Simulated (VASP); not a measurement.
# BeHg2Bi4O8 (a cell with a defect): single point with PBE

BeHg2Bi4O8 (a cell with a defect):

```xyz
15
Lattice="-0.0047 -0.0293 6.1044 4.6137 -4.7194 3.0702 4.5276 4.6286 -3.0771" Properties=species:S:1:pos:R:3 pbc="T T T"
Hg    9.1833   -0.1063    1.0795
Hg    9.0825   -0.1275    4.0944
Bi    6.1677   -1.6565    2.9876
Bi    6.1200    1.4627    0.0012
Bi    2.9754    1.5129    3.0694
Bi    3.0302   -1.6881    6.0646
O     5.4428   -2.8607    7.1550
O     7.2383    0.6120    4.2430
O     3.6843    2.4896    1.0503
O     1.9301   -1.1114    3.9014
O     1.9513    0.9086    0.9203
O     3.4249   -2.9229    4.0888
O     7.0681   -0.9668    0.8658
O     5.7535    2.6029    4.2167
Be    4.4138   -0.0012    4.2860
```

The cell was built by a generator and needn't be a form met in nature.

* Program: VASP 6.6.1
* Task: single point
* Functional: PBE
* Potentials or basis: VASP PAW PBE potentials, release 64 (Hg, Bi_d, O, Be)
* Cutoff: 520 eV
* k mesh: 3 × 2 × 3
* Occupations: fermi-dirac, width 0.1 eV
* Spin: no spin polarisation

| Quantity | Value |
| --- | --- |
| Pressure | 2.4 GPa |
| Largest force | 3.282 eV/Å |
| Band gap on the k mesh | none (metal or under the smearing width) |

Forces on the atoms (eV/Å):
```
Hg  -0.520 -0.865  0.063
Hg   2.129 -2.467  0.388
Bi   0.977 -0.707 -0.362
Bi  -0.881 -0.414 -0.449
Bi  -1.750  1.755 -1.720
Bi  -0.011 -0.298 -0.631
O    0.520  0.878 -0.019
O   -2.256  0.864 -0.370
O    0.112  0.606  0.310
O   -0.302  1.321  0.915
O    0.019 -0.111  0.372
O    1.202  0.411  1.085
O    0.866 -0.473  0.580
O   -0.744  0.251 -0.542
Be   0.638 -0.748  0.380
```

Stress tensor (GPa, compression positive):
```
 7.19  0.44  0.72
 0.44  5.24 -0.35
 0.72 -0.35 -5.12
```

Levels at points of the mesh, in eV from the Fermi level:
```
           k point  band 63  band 64  band 65  band 66  band 67  band 68  band 69  band 70  band 71  band 72
(0.00, 0.00, 0.00)    -1.98    -1.89    -1.57    -0.68     0.25     0.54     0.77     1.17     1.38     1.87
(0.00, 0.50, 0.00)    -1.97    -1.81    -1.00    -0.80    -0.40     0.13     0.75     1.23     1.33     1.47
```

Run time: 4.4 min on 1 thread of Intel(R) Xeon(R) 6975P-C (Granite Rapids), with other jobs on the host, peak memory 0.44 GiB.

Caveat: the k mesh is coarse (spacing up to 0.48 Å⁻¹), so the values aren't converged; spin-orbit coupling is left out, which moves the levels of the heavy elements.
